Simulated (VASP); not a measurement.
# SrCa (Pm-3m) in VASP: notebook, part 2 of 2

VASP 6.6.1. Earlier steps stand in the parts before.

### 4 Relaxation of cell and atoms, PBEsol

This run uses another cell than the first one, of 49.95 Å³/atom, 1.115 times its volume.

File INCAR:

```
  PREC = Accurate
  ENCUT = 600
  EDIFF = 1E-6
  ISMEAR = 0
  SIGMA = 0.05
  LREAL = False
  LASPH = True
  NELM = 100
  ALGO = Normal
  ISIF = 3
  LWAVE = False
  LCHARG = False
  GGA = PS
  IBRION = 2
  NSW = 80
  EDIFFG = -0.02
```

File KPOINTS:

```
regular mesh
0
Gamma
  5 5 5
```

File POSCAR:

```
SrCa
1.0
    4.6400000000      0.0000000000      0.0000000000
    0.0000000000      4.6400000000      0.0000000000
    0.0000000000      0.0000000000      4.6400000000
Ca Sr
1 1
Direct
    0.0000000000      0.0000000000      0.0000000000
    0.5000000000      0.5000000000      0.5000000000
```

Potentials or basis: VASP PAW PBE potentials, release 64 (Ca_sv, Sr_sv).

The run is started by

```console
$ cat potpaw_PBE.64/Ca_sv/POTCAR potpaw_PBE.64/Sr_sv/POTCAR > POTCAR
$ mpirun -np 1 vasp_std > vasp.out
```

OUTCAR:

```text
PREC = Accurate
   ENCUT = 600
   EDIFF = 1E-6
   ISMEAR = 0
   LREAL = False
   LASPH = True
   NELM = 100
   ISIF = 3
   GGA = PS
   IBRION = 2
   NSW = 80
   EDIFFG = -0.02

 ion  position               nearest neighbor table
   1  0.000  0.000  0.000-   2 4.02   2 4.02   2 4.02   2 4.02   2 4.02   2 4.02   2 4.02   2 4.02

   2  0.500  0.500  0.500-   1 4.02   1 4.02   1 4.02   1 4.02   1 4.02   1 4.02   1 4.02   1 4.02

  LATTYP: Found a simple cubic cell.
 ALAT       =     4.6400000000

  Lattice vectors:

 A1 = (   4.6400000000,   0.0000000000,   0.0000000000)
 A2 = (   0.0000000000,   4.6400000000,   0.0000000000)
 A3 = (   0.0000000000,   0.0000000000,   4.6400000000)

Analysis of symmetry for initial positions (statically):
=====================================================================
 Subroutine PRICEL returns:
 Original cell was already a primitive cell.

 Routine SETGRP: Setting up the symmetry group for a
 simple cubic supercell.

 Subroutine GETGRP returns: Found 48 space group operations
 (whereof 48 operations were pure point group operations)
 out of a pool of 48 trial point group operations.

The static configuration has the point symmetry O_h .

Analysis of symmetry for dynamics (positions and initial velocities):
=====================================================================
 Subroutine PRICEL returns:
 Original cell was already a primitive cell.

 Routine SETGRP: Setting up the symmetry group for a
 simple cubic supercell.

 Subroutine GETGRP returns: Found 48 space group operations
 (whereof 48 operations were pure point group operations)
 out of a pool of 48 trial point group operations.

The dynamic configuration has the point symmetry O_h .

 Subroutine INISYM returns: Found 48 space group operations
 (whereof 48 operations are pure point group operations),
 and found     1 'primitive' translations

----------------------------------------------------------------------------------------

                                     Primitive cell

[... 91 lines left out ...]
   EFERMI_NEDOS =   21; number of points for ismear=-14 and -15
   IALGO  =     38    algorithm
   IMIX   =      4    mixing-type and parameters
     AMIX     =   0.40;   BMIX     =  1.00
     AMIX_MAG =   1.60;   BMIX_MAG =  1.00
  volume/ion in A,a.u.               =      49.95       337.07
  Fermi-wavevector in a.u.,A,eV,Ry     =   0.957709  1.809807 12.479349  0.917206
  Thomas-Fermi vector in A             =   2.086751
   LORBIT       =      0    0 simple, 1 ext, 2 COOP (PROOUT), +10 PAW based schemes
   GGA     = PS    functional components
   LHFCALC =     F    Hartree Fock is set to
   AEXX    =    0.0000 exact exchange contribution
   IVDW    =     0    specifies the selected vdW correction
   LEPSILON=     F    determine dielectric tensor
   LRPA    =     F    only Hartree local field effects (RPA)
 conjugate gradient relaxation of ions
 non-spin polarized calculation
 Gauss-broadening in eV      SIGMA  =   0.05
  energy-cutoff  :      600.00
  volume of cell :       99.90
 maximum number of plane-waves:      3353
 NGX is ok and might be reduce to    40
   NGX = 19   NGY = 19   NGZ = 19

--------------------------------------- Ionic step        1  -------------------------------------------

 number of electron      20.0000003 magnetization

 Free energy of the ion-electron system (eV)
  ---------------------------------------------------
  ext. energy  EPLUGINS =         0.00000000
  ---------------------------------------------------
  free energy    TOTEN  =        -3.88598167 eV

  energy without entropy =       -3.87532611  energy(sigma->0) =       -3.88065389

------------------------ aborting loop because EDIFF is reached ----------------------------------------

  FORCE on cell =-STRESS in cart. coord.  units (eV):
  Direction    XX          YY          ZZ          XY          YZ          ZX
  --------------------------------------------------------------------------------------
  -------------------------------------------------------------------------------------
  Total       -0.7467019     -0.7467019     -0.7467019      0.0000000      0.0000000     -0.0000000
  in kB      -11.9757819    -11.9757819    -11.9757819      0.0000000      0.0000000     -0.0000000
  external PRESSURE =     -11.9757819 kB  Pullay stress =       0.0000000 kB
[... 95 lines left out ...]
--------------------------------------- Ionic step        4  -------------------------------------------

 number of electron      20.0000000 magnetization

 Free energy of the ion-electron system (eV)
  ---------------------------------------------------
  ext. energy  EPLUGINS =         0.00000000
  ---------------------------------------------------
  free energy    TOTEN  =        -3.92920460 eV

  energy without entropy =       -3.92573084  energy(sigma->0) =       -3.92746772

 E-fermi :   2.0348     XC(G=0):  -7.8519

 val. band max:        1.9570851964   @ k =   0.2000   0.2000   0.0000
 cond. band min:       2.0740110774   @ k =   0.2000   0.2000   0.2000
 fundamental gap:      0.1169258809
 Fermi energy:         2.0348140572

 k-point     1 :       0.0000    0.0000    0.0000
  band No.  band energies     occupation
      1     -39.9307      2.00000
      2     -34.1512      2.00000
      3     -20.9960      2.00000
      4     -20.9960      2.00000
      5     -20.9960      2.00000
      6     -16.1477      2.00000
      7     -16.1477      2.00000
      8     -16.1477      2.00000
      9      -1.9936      2.00000
     10       1.8332      2.00000
     11       1.8332      2.00000
     12       4.3303      0.00000
     13       4.3303      0.00000
     14       4.3303      0.00000
[... 180 lines left out ...]
  FREE ENERGIE OF THE ION-ELECTRON SYSTEM (eV)
  ---------------------------------------------------
  free  energy   TOTEN  =        -3.9292045970 eV

  energy  without entropy=       -3.9257308402  energy(sigma->0) =       -3.92746772

 reached required accuracy - stopping structural energy minimisation
```

OSZICAR:

```text
N       E                     dE             d eps       ncg     rms          rms(c)
DAV:   1     0.158718451680E+03    0.15872E+03   -0.98401E+03   280   0.137E+03
DAV:   2     0.553568837522E+01   -0.15318E+03   -0.15167E+03   338   0.332E+02
DAV:   3    -0.326333192319E+01   -0.87990E+01   -0.84156E+01   468   0.632E+01
[... 35 lines left out ...]
DAV:   4    -0.392912807485E+01   -0.11934E-03   -0.61746E-04   348   0.123E-01    0.667E-02
DAV:   5    -0.392920249440E+01   -0.74420E-04   -0.40955E-04   426   0.917E-02    0.164E-02
DAV:   6    -0.392920255302E+01   -0.58619E-07   -0.23828E-05   348   0.250E-02    0.114E-02
DAV:   7    -0.392920522390E+01   -0.26709E-05   -0.31863E-06   272   0.158E-02    0.517E-03
DAV:   8    -0.392920459699E+01    0.62691E-06   -0.36178E-07   140   0.455E-03
   4 F= -.39292046E+01 E0= -.39274677E+01  d E =-.432229E-01
```

CONTCAR:

```text
SrCa
   1.00000000000000
     4.4765147659396822    0.0000000000000000   -0.0000000000000000
     0.0000000000000000    4.4765147659396822   -0.0000000000000000
    -0.0000000000000000    0.0000000000000000    4.4765147659396822
  Ca              Sr
     1     1
Direct
     0.0000000000000000    0.0000000000000000    0.0000000000000000
     0.5000000000000000    0.5000000000000000    0.5000000000000000

  0.00000000E+00  0.00000000E+00  0.00000000E+00
  0.00000000E+00  0.00000000E+00  0.00000000E+00
```

Wall time 48 s (1 thread of Intel Xeon Platinum 8488C (Sapphire Rapids), shared host); peak memory 0.26 GiB.

What came out:

| Quantity | Value |
| --- | --- |
| Free energy | -3.9292 eV |
| Relaxed volume | 44.85 Å³/atom |
| Relaxed cell | a = 4.477 Å, b = 4.477 Å, c = 4.477 Å, α = 90.00°, β = 90.00°, γ = 90.00° |
| Space group after relaxing (to 0.05 Å) | Pm-3m (No. 221) |
| Energy gained by relaxing | 21.6 meV/atom |
| Ionic steps | 4 |
| Pressure after relaxing | 0.0 GPa |
| Band gap on the k mesh | zero (band 10 reaches 2.11 eV, above the bottom of band 11 at 1.83 eV) |

The path:
| step | energy change (eV) | largest force (eV/Å) | pressure (GPa) | volume (Å³) |
| --- | --- | --- | --- | --- |
| 1 | 0.0000 | 0.0000 | -1.20 | 99.90 |
| 2 | -0.0319 | 0.0000 | -0.69 | 94.60 |
| 3 | -0.0431 | 0.0000 | -0.07 | 90.18 |
| 4 | -0.0432 | 0.0000 | 0.00 | 89.71 |

Final structure:
```
CELL_PARAMETERS angstrom
4.47651 0.00000 0.00000
0.00000 4.47651 0.00000
0.00000 0.00000 4.47651
ATOMIC_POSITIONS crystal
Ca 0.00000 0.00000 0.00000
Sr 0.50000 0.50000 0.50000
```

Levels at points of the mesh, in eV from the Fermi level:
| k point | band 8 | band 9 | band 10 | band 11 | band 12 | band 13 |
| --- | --- | --- | --- | --- | --- | --- |
| (0.00, 0.00, 0.00) | -18.18 | -4.03 | -0.20 | -0.20 | 2.30 | 2.30 |

Caveat: the PAW data sets were made with another functional, which shifts forces and pressure a little.

### 5 Overview

| task | cell | cutoff (eV) | gap on the mesh (eV) | pressure (GPa) |
| --- | --- | --- | --- | --- |
| single point | a = 4.475 Å, 2 atoms | 520 | none | 0.0 |
| single point | a = 4.490 Å, 2 atoms | 520 | none | -0.2 |
| relaxation of cell and atoms | relaxed from a = 4.640 Å, 2 atoms | 600 | none | 0.0 |

Alike in all rows: level PBEsol; potentials or basis VASP PAW PBE potentials, release 64 (Ca_sv, Sr_sv); no spin polarisation; k mesh 5 × 5 × 5; smearing gaussian 0.05 eV.

Caveats: the PAW data sets were made with another functional, which shifts forces and pressure a little.

Total energies depend on the potentials used, so only differences within one code and one set of settings carry meaning.
